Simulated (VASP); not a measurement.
# AlOs (Pm-3m) in VASP: a series of runs

Runs on AlOs. Level: r2SCAN. Tasks: single point, relaxation of cell and atoms.

All numbers are computed with VASP 6.6.1; they aren't measurements. Logs are shortened: lines on timing, memory, paths and dates and some standing lists are left out, and cuts for length are marked.

**1. Starting point**

It takes space group Pm-3m (No. 221, cubic). Conventional cell: a = 2.998 Å, b = 2.998 Å, c = 2.998 Å, α = 90.00°, β = 90.00°, γ = 90.00°. Around Al (site symmetry m-3m) lie 8 Os at 2.60 Å. Os (site symmetry m-3m) is surrounded by 8 Al at 2.60 Å.

The cell was built by a generator and needn't be a form met in nature.

**2. Single point, r2SCAN**

The input, POSCAR:

```
AlOs
1.0
    2.9975316645      0.0000000000      0.0000000000
    0.0000000000      2.9975316645      0.0000000000
    0.0000000000      0.0000000000      2.9975316645
Al Os
1 1
Direct
    0.0000000000      0.0000000000      0.0000000000
    0.5000000000      0.5000000000      0.5000000000
```

The input, INCAR.step1:

```
PREC = Accurate
ENCUT = 520
ISMEAR = -1
SIGMA = 0.1
LREAL = False
LASPH = True
NELM = 100
NBANDS = 12
GGA = PE
ALGO = Normal
EDIFF = 1E-4
LWAVE = True
LCHARG = False
```

The input, INCAR.step2:

```
PREC = Accurate
ENCUT = 520
EDIFF = 1E-6
ISMEAR = -1
SIGMA = 0.1
LREAL = False
LASPH = True
NELM = 100
ALGO = Normal
ISIF = 2
LWAVE = False
LCHARG = False
METAGGA = R2SCAN
LMIXTAU = True
NBANDS = 12
ISTART = 1
```

The input, KPOINTS:

```
regular mesh
0
Gamma
  7 7 7
```

Potentials or basis: VASP PAW PBE potentials, release 64 (Al, Os).

On the command line:

```sh
cat potpaw_PBE.64/Al/POTCAR potpaw_PBE.64/Os/POTCAR > POTCAR
cp INCAR.step1 INCAR
mpirun -np 1 vasp_std > vasp.out
cp INCAR.step2 INCAR
mpirun -np 1 vasp_std > vasp.out
```

OUTCAR:

```text
PREC = Accurate
   ENCUT = 520
   EDIFF = 1E-6
   ISMEAR = -1
   LREAL = False
   LASPH = True
   NELM = 100
   ISIF = 2
   METAGGA = R2SCAN
   ISTART = 1

 ion  position               nearest neighbor table
   1  0.000  0.000  0.000-   2 2.60   2 2.60   2 2.60   2 2.60   2 2.60   2 2.60   2 2.60   2 2.60

   2  0.500  0.500  0.500-   1 2.60   1 2.60   1 2.60   1 2.60   1 2.60   1 2.60   1 2.60   1 2.60

  LATTYP: Found a simple cubic cell.
 ALAT       =     2.9975316645

  Lattice vectors:

 A1 = (   2.9975316645,   0.0000000000,   0.0000000000)
 A2 = (   0.0000000000,   2.9975316645,   0.0000000000)
 A3 = (   0.0000000000,   0.0000000000,   2.9975316645)

Analysis of symmetry for initial positions (statically):
=====================================================================
 Subroutine PRICEL returns:
 Original cell was already a primitive cell.

 Routine SETGRP: Setting up the symmetry group for a
 simple cubic supercell.

 Subroutine GETGRP returns: Found 48 space group operations
 (whereof 48 operations were pure point group operations)
 out of a pool of 48 trial point group operations.

The static configuration has the point symmetry O_h .

Analysis of symmetry for dynamics (positions and initial velocities):
=====================================================================
 Subroutine PRICEL returns:
 Original cell was already a primitive cell.

 Routine SETGRP: Setting up the symmetry group for a
 simple cubic supercell.

 Subroutine GETGRP returns: Found 48 space group operations
 (whereof 48 operations were pure point group operations)
 out of a pool of 48 trial point group operations.

The dynamic configuration has the point symmetry O_h .

 Subroutine INISYM returns: Found 48 space group operations
 (whereof 48 operations are pure point group operations),
 and found     1 'primitive' translations

----------------------------------------------------------------------------------------

                                     Primitive cell

  volume of cell :      26.9334

  direct lattice vectors                    reciprocal lattice vectors
     2.997531664  0.000000000  0.000000000     0.333607819  0.000000000  0.000000000
     0.000000000  2.997531664  0.000000000     0.000000000  0.333607819  0.000000000
     0.000000000  0.000000000  2.997531664     0.000000000  0.000000000  0.333607819

  length of vectors
     2.997531664  2.997531664  2.997531664     0.333607819  0.333607819  0.333607819

  position of ions in fractional coordinates (direct lattice)
     0.000000000  0.000000000  0.000000000
     0.500000000  0.500000000  0.500000000

  ion indices of the primitive-cell ions
   primitive index   ion index
                 1           1
                 2           2

----------------------------------------------------------------------------------------

 KPOINTS: regular mesh

Automatic generation of k-mesh.
 Grid dimensions read from file:
 generate k-points for:    7    7    7

 Generating k-lattice:

  Cartesian coordinates                     Fractional coordinates (reciprocal lattice)
     0.047658260  0.000000000  0.000000000     0.142857143  0.000000000  0.000000000
     0.000000000  0.047658260  0.000000000     0.000000000  0.142857143  0.000000000
     0.000000000  0.000000000  0.047658260     0.000000000  0.000000000  0.142857143

  Length of vectors
     0.047658260  0.047658260  0.047658260

  Shift w.r.t. Gamma in fractional coordinates (k-lattice)
     0.000000000  0.000000000  0.000000000

 Subroutine IBZKPT returns following result:
 ===========================================

 Found     20 irreducible k-points:

 Following reciprocal coordinates:
            Coordinates               Weight
  0.000000  0.000000  0.000000      1.000000
  0.142857  0.000000  0.000000      6.000000
  0.285714  0.000000  0.000000      6.000000
  0.428571  0.000000  0.000000      6.000000
  0.142857  0.142857  0.000000     12.000000
  0.285714  0.142857  0.000000     24.000000
[... 12 lines left out ...]
  0.428571  0.428571  0.285714     24.000000
  0.428571  0.428571  0.428571      8.000000
   k-points           NKPTS =     20   k-points in BZ     NKDIM =     20   number of bands    NBANDS=     12
   number of dos      NEDOS =    301   number of ions     NIONS =      2
   total plane-waves  NPLWV =  13824
   dimension x,y,z NGX =    24 NGY =   24 NGZ =   24
   dimension x,y,z NGXF=    48 NGYF=   48 NGZF=   48
   ions per type =               1   1
   NGX,Y,Z   is equivalent  to a cutoff of  13.31, 13.31, 13.31 a.u.
   NGXF,Y,Z  is equivalent  to a cutoff of  26.62, 26.62, 26.62 a.u.
 SYSTEM =  unknown system
   PREC   = accura    normal or accurate (medium, high low for compatibility)
   ISTART =      1    job   : 0-new  1-cont  2-samecut
   ICHARG =      0    charge: 1-file 2-atom 10-const
   ISPIN  =      1    spin polarized calculation?
   LNONCOLLINEAR =      F non collinear calculations
   LSORBIT =      F    spin-orbit coupling
   LASPH  =      T    aspherical Exc in radial PAW
   ENCUT  =  520.0 eV  38.22 Ry    6.18 a.u.   5.57  5.57  5.57*2*pi/ulx,y,z
   NELM   =    100;   NELMIN=  2; NELMDL=  0     # of ELM steps
   EDIFF  = 0.1E-05   stopping-criterion for ELM
   LREAL  =      F    real-space projection
   EDIFFG = 0.1E-04   stopping-criterion for IOM
   NSW    =      0    number of steps for IOM
   IBRION =     -1    ionic relax: 0-MD 1-quasi-New 2-CG
   NFREE  =      0    steps in history (QN), initial steepest desc. (CG)
   ISIF   =      2    stress and relaxation
   ISYM   =      2    0-nonsym 1-usesym 2-fastsym
   POTIM  = 0.5000    time-step for ionic-motion
   TEBEG  =    0.0;   TEEND  =   0.0 temperature during run
   PSTRESS=    0.0 pullay stress
   NELECT =      11.0000    total number of electrons
   NUPDOWN=      -1.0000    fix difference up-down
   EMIN   =  10.00;   EMAX   =-10.00  energy-range for DOS
   EFERMI =   0.00;   METHOD = LEGACY
   ISMEAR =    -1;   SIGMA  =   0.10  broadening in eV -4-tet -1-fermi 0-gaus
   EFERMI_NEDOS =   21; number of points for ismear=-14 and -15
   IALGO  =     38    algorithm
   IMIX   =      4    mixing-type and parameters
     AMIX     =   0.40;   BMIX     =  1.00
     AMIX_MAG =   1.60;   BMIX_MAG =  1.00
  volume/ion in A,a.u.               =      13.47        90.88
  Fermi-wavevector in a.u.,A,eV,Ry     =   1.214624  2.295307 20.072839  1.475312
  Thomas-Fermi vector in A             =   2.350038
   LORBIT       =      0    0 simple, 1 ext, 2 COOP (PROOUT), +10 PAW based schemes
   METAGGA = R2SCAN    functional components
   LHFCALC =     F    Hartree Fock is set to
   AEXX    =    0.0000 exact exchange contribution
   IVDW    =     0    specifies the selected vdW correction
   LEPSILON=     F    determine dielectric tensor
   LRPA    =     F    only Hartree local field effects (RPA)
 non-spin polarized calculation
  energy-cutoff  :      520.00
  volume of cell :       26.93
 maximum number of plane-waves:       739
 NGX is ok and might be reduce to    24
   NGX = 11   NGY = 11   NGZ = 11

 number of electron      11.0000001 magnetization

 Free energy of the ion-electron system (eV)
  ---------------------------------------------------
  ext. energy  EPLUGINS =         0.00000000
  ---------------------------------------------------
  free energy    TOTEN  =       -60.73151880 eV

  energy without entropy =      -60.69032310  energy(sigma->0) =      -60.71092095

 E-fermi :   8.8535     XC(G=0): -13.6912

 val. band max:        8.7428189199   @ k =   0.4286   0.4286   0.1429
 cond. band min:       8.8538305990   @ k =   0.1429   0.1429   0.0000
 fundamental gap:      0.1110116791
 Fermi energy:         8.8534601236

 k-point     1 :       0.0000    0.0000    0.0000
  band No.  band energies     occupation
      1      -2.6448      2.00000
      2       4.5275      2.00000
      3       4.5275      2.00000
      4       9.2329      0.04398
      5       9.2329      0.04398
      6       9.2329      0.04398
      7      14.8602      0.00000
      8      14.8602      0.00000
      9      14.8602      0.00000
     10      20.9348      0.00000
     11      20.9348      0.00000
     12      23.3403      0.00000

 k-point     2 :       0.1429    0.0000    0.0000
  band No.  band energies     occupation
      1      -2.2080      2.00000
      2       4.6520      2.00000
      3       4.6890      2.00000
      4       8.6239      1.81699
      5       8.6239      1.81699
      6       9.2963      0.02357
      7      13.3612      0.00000
      8      15.7613      0.00000
      9      15.7613      0.00000
     10      19.7580      0.00000
     11      21.7494      0.00000
     12      25.0067      0.00000

 k-point     3 :       0.2857    0.0000    0.0000
  band No.  band energies     occupation
      1      -0.9880      2.00000
      2       4.4663      2.00000
      3       5.0882      2.00000
      4       7.6099      1.99999
      5       7.6099      1.99999
      6       9.4430      0.00549
      7      11.7161      0.00000
      8      17.6367      0.00000
      9      17.6367      0.00000
     10      17.7385      0.00000
     11      22.3336      0.00000
     12      25.9136      0.00000

 k-point     4 :       0.4286    0.0000    0.0000
  band No.  band energies     occupation
      1       0.7049      2.00000
      2       3.1762      2.00000
      3       5.4555      2.00000
      4       6.9771      2.00000
      5       6.9771      2.00000
      6       9.5652      0.00162
      7      11.6050      0.00000
      8      16.3908      0.00000
      9      19.5228      0.00000
     10      19.5228      0.00000
     11      22.6057      0.00000
     12      23.6345      0.00000

 k-point     5 :       0.1429    0.1429    0.0000
  band No.  band energies     occupation
      1      -1.7797      2.00000
      2       4.7907      2.00000
      3       4.8601      2.00000
      4       7.9413      1.99978
      5       8.5658      1.89335
      6       8.8538      0.99815
      7      13.9391      0.00000
      8      14.3787      0.00000
      9      16.6413      0.00000
     10      19.7842      0.00000
     11      22.4484      0.00000
     12      25.8831      0.00000
[... 168 lines left out ...]
      1       1.5978      2.00000
      2       4.9131      2.00000
      3       4.9131      2.00000
      4       6.8371      2.00000
      5       7.5862      1.99999
      6       7.5862      1.99999
      7      14.9771      0.00000
      8      14.9771      0.00000
      9      15.4460      0.00000
     10      19.1131      0.00000
     11      21.4022      0.00000
     12      21.4022      0.00000

 k-point    18 :       0.4286    0.2857    0.2857
  band No.  band energies     occupation
      1       2.4396      2.00000
      2       4.2316      2.00000
      3       4.4291      2.00000
      4       7.2289      2.00000
      5       7.6200      1.99999
      6       9.3263      0.01753
      7      12.6133      0.00000
      8      15.1790      0.00000
      9      16.7997      0.00000
     10      18.2700      0.00000
     11      19.1562      0.00000
     12      22.2165      0.00000

 k-point    19 :       0.4286    0.4286    0.2857
  band No.  band energies     occupation
      1       2.6475      2.00000
      2       4.0384      2.00000
      3       4.1742      2.00000
      4       7.3852      2.00000
      5       9.7656      0.00022
      6       9.8438      0.00010
      7      12.5558      0.00000
      8      13.7941      0.00000
      9      14.7291      0.00000
     10      18.8242      0.00000
     11      20.1163      0.00000
     12      20.9103      0.00000

 k-point    20 :       0.4286    0.4286    0.4286
  band No.  band energies     occupation
      1       3.1128      2.00000
      2       3.4950      2.00000
      3       3.4950      2.00000
      4      10.1603      0.00000
      5      10.1603      0.00000
      6      10.7137      0.00000
      7      12.3413      0.00000
      8      13.6317      0.00000
      9      13.6317      0.00000
     10      18.5421      0.00000
     11      19.3294      0.00000
     12      19.3294      0.00000

------------------------ aborting loop because EDIFF is reached ----------------------------------------

  FORCE on cell =-STRESS in cart. coord.  units (eV):
  Direction    XX          YY          ZZ          XY          YZ          ZX
  --------------------------------------------------------------------------------------
  -------------------------------------------------------------------------------------
  Total        0.0337633      0.0337633      0.0337633      0.0000000      0.0000000     -0.0000000
  in kB        2.0084667      2.0084667      2.0084667      0.0000000      0.0000000     -0.0000000
  external PRESSURE =       2.0084667 kB  Pullay stress =       0.0000000 kB

 VOLUME and BASIS-vectors are now :
 -----------------------------------------------------------------------------
  energy-cutoff  :      520.00
  volume of cell :       26.93
      direct lattice vectors                 reciprocal lattice vectors
     2.997531664  0.000000000  0.000000000     0.333607819  0.000000000  0.000000000
     0.000000000  2.997531664  0.000000000     0.000000000  0.333607819  0.000000000
     0.000000000  0.000000000  2.997531664     0.000000000  0.000000000  0.333607819

 POSITION                                       TOTAL-FORCE (eV/Angst)
 -----------------------------------------------------------------------------------
      0.00000      0.00000      0.00000         0.000000      0.000000      0.000000
      1.49877      1.49877      1.49877         0.000000      0.000000      0.000000
 -----------------------------------------------------------------------------------
    total drift:                                0.000000     -0.000000     -0.000000

  FREE ENERGIE OF THE ION-ELECTRON SYSTEM (eV)
  ---------------------------------------------------
  free  energy   TOTEN  =       -60.7315187955 eV

  energy  without entropy=      -60.6903231023  energy(sigma->0) =      -60.71092095
```

Run time: 17 s. Hardware: 1 thread of Intel Xeon Platinum 8259CL at 2.50GHz (Skylake/Cascade Lake), shared host; peak memory 0.15 GiB.

Results:

```
Free energy            : -60.7315 eV
Pressure               : 0.2 GPa
Band gap on the k mesh : none (metal or under the smearing width)
```

Levels at points of the mesh, in eV from the Fermi level:
```csv
k point,band 1,band 2,band 3,band 4,band 5,band 6,band 7,band 8,band 9,band 10
"(0.00, 0.00, 0.00)",-11.50,-4.33,-4.33,0.38,0.38,0.38,6.01,6.01,6.01,12.08
```

Caveat: the PAW data sets were made with another functional, which shifts forces and pressure a little.

(Part 1 of 2 ends here.)
